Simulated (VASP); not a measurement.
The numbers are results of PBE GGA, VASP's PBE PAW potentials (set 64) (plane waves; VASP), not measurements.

A VASP calculation is set up with these files.

POSCAR:
```
GaSb
1
    0.0000000000     3.0901360000     3.0901360000
    3.0901360000     0.0000000000     3.0901360000
    3.0901360000     3.0901360000     0.0000000000
Ga Sb
1 1
Direct
  0.0000000000   0.0000000000   0.0000000000
  0.2500000000   0.2500000000   0.2500000000
```

File KPOINTS:
```
kpoints
0
gamma
 4 4 4
0 0 0
```

### INCAR
```
LCHARG=F
ISMEAR=0   # Gaussian
SYSTEM=GaSb
EDIFF=1E-8
LWAVE=T
NBANDS=1524
LASPH=T   # aspherical one-centre terms
LREAL=F   # projection in real space or not
GGA=PE
ALGO=Exact
LOPTICS=T
NELM=1
SIGMA=0.01   # width (eV)
ENCUT=500   # plane-wave cut-off (eV)
PREC=Normal
```

POTCAR, in this order: Ga_d_GW Sb_d_GW (PBE.64 set). Program: vasp_std. Read from the step before: WAVECAR.

Output

**OUTCAR**
```
 ion  position               nearest neighbor table
   1  0.000  0.000  0.000-   2 2.68   2 2.68   2 2.68   2 2.68
   2  0.250  0.250  0.250-   1 2.68   1 2.68   1 2.68   1 2.68
  LATTYP: Found a face centered cubic cell.
 ALAT       =     6.1802720000
 Subroutine PRICEL returns:
 Original cell was already a primitive cell.
 Subroutine GETGRP returns: Found 24 space group operations
The static configuration has the point symmetry T_d .
The dynamic configuration has the point symmetry T_d .
 Subroutine INISYM returns: Found 24 space group operations
 Subroutine IBZKPT returns following result:
 Found      8 irreducible k-points:

 Following reciprocal coordinates:
            Coordinates               Weight
  0.000000  0.000000  0.000000      1.000000
  0.250000  0.000000  0.000000      8.000000
  0.500000  0.000000  0.000000      4.000000
  0.250000  0.250000  0.000000      6.000000
  0.500000  0.250000  0.000000     24.000000
 -0.250000  0.250000  0.000000     12.000000
  0.500000  0.500000  0.000000      3.000000
 -0.250000  0.500000  0.250000      6.000000
   k-points           NKPTS =      8   k-points in BZ     NKDIM =      8   number of bands    NBANDS=   1524
   number of dos      NEDOS =    301   number of ions     NIONS =      2
   total plane-waves  NPLWV =  13824
   dimension x,y,z NGX =    24 NGY =   24 NGZ =   24
   dimension x,y,z NGXF=    48 NGYF=   48 NGZF=   48
   ions per type =               1   1
   PREC   = normal    normal or accurate (medium, high low for compatibility)
   ISTART =      1    job   : 0-new  1-cont  2-samecut
   ICHARG =      0    charge: 1-file 2-atom 10-const
   ISPIN  =      1    spin polarized calculation?
   LNONCOLLINEAR =      F non collinear calculations
   LSORBIT =      F    spin-orbit coupling
   INIWAV =      1    electr: 0-lowe 1-rand  2-diag
   ENCUT  =  500.0 eV  36.75 Ry    6.06 a.u.   7.97  7.97  7.97*2*pi/ulx,y,z
   NELM   =      1;   NELMIN=  2; NELMDL=  0     # of ELM steps
   EDIFF  = 0.1E-07   stopping-criterion for ELM
...
```

File OSZICAR:
```
       N       E                     dE             d eps       ncg     rms          rms(c)
DIA:   1    -0.718926771801E+01   -0.71893E+01    0.00000E+00     0   0.000E+00
   1 F= -.71892677E+01 E0= -.71891472E+01  d E =-.241034E-03
 imaginary and real dielectric function
```

OUTCAR:
```


 plasma frequency squared (from intraband transitions) (eV^2)
  --------------------------------------------------------------------------------------
       0.000       0.000       0.000
       0.000       0.000      -0.000
       0.000      -0.000       0.000

 plasma frequency squared (from interband transitions, int dw w eps(2)(w)) (eV^2)
  --------------------------------------------------------------------------------------
     717.439       0.000      -0.000       0.000       0.000       0.000
      -0.000      -0.000     717.439       0.000      -0.000      -0.000
       0.000      -0.000      -0.000       0.000     717.439       0.000
```
(Selected blocks of OUTCAR.)

### OUTCAR
```
 val. band max:        3.5492703517   @ k =   0.0000   0.0000   0.0000

 cond. band min:       3.8887387278   @ k =   0.5000   0.0000   0.0000



 k-point     1 :       0.0000    0.0000    0.0000
  band No.  band energies     occupation
      1     -25.1268      2.00000
      2     -25.1267      2.00000
      3     -25.1267      2.00000
      4     -25.1101      2.00000
      5     -25.1101      2.00000
      6     -11.4302      2.00000
      7     -11.4302      2.00000
      8     -11.4302      2.00000
      9     -11.3861      2.00000
     10     -11.3861      2.00000
     11      -7.7194      2.00000
     12       3.3674      2.00000
     13       3.5492      1.33433
     14       3.5492      1.33433
     15       3.5493      1.33133
     16       6.3268      0.00000
     17       6.3268      0.00000
     18       6.3268      0.00000
     19       9.3485      0.00000
     20      12.2211      0.00000
     21      12.2211      0.00000
     22      13.0160      0.00000
     23      13.0160      0.00000
     24      13.0160      0.00000
     25      15.7806      0.00000
     26      23.7994      0.00000
     27      23.7995      0.00000
     28      23.7995      0.00000
     29      25.6149      0.00000
     30      25.6149      0.00000
     31      25.6149      0.00000
     32      26.6247      0.00000
     33      26.6248      0.00000
     34      26.6248      0.00000
     35      27.3109      0.00000
     36      27.3109      0.00000
     37      31.2670      0.00000
     38      31.7738      0.00000
     39      31.7738      0.00000
     40      31.7738      0.00000
     41      33.0734      0.00000
     42      36.0689      0.00000
     43      36.0689      0.00000
     44      36.0689      0.00000
     45      38.1855      0.00000
     46      38.1856      0.00000
     47      38.1856      0.00000
     48      38.3689      0.00000
     49      38.3689      0.00000
     50      38.3689      0.00000
     51      38.8598      0.00000
     52      38.8598      0.00000
...
```

This step diagonalises the Hamiltonian once, from the orbitals of the step before, so its total energy is only as self-consistent as those orbitals. Unless said otherwise, spin-orbit coupling is left out, though it shifts the bands of the heavy elements here.

The compound is GaSb in the zinc blende structure. This cell is one point of a volume scan, at 1.04 of the reference volume. Here PBE makes GaSb a zero-gap semimetal, though the real crystal is a semiconductor: at Γ the s-like level (band 12) has dropped below the p-like triplet (bands 13 to 15), which is only partly filled. The printed valence band maximum and conduction band minimum therefore don't bound a true gap. The k-mesh is coarse (spacing up to 0.44 per Å, 2π included), so the numbers may not be converged in it.
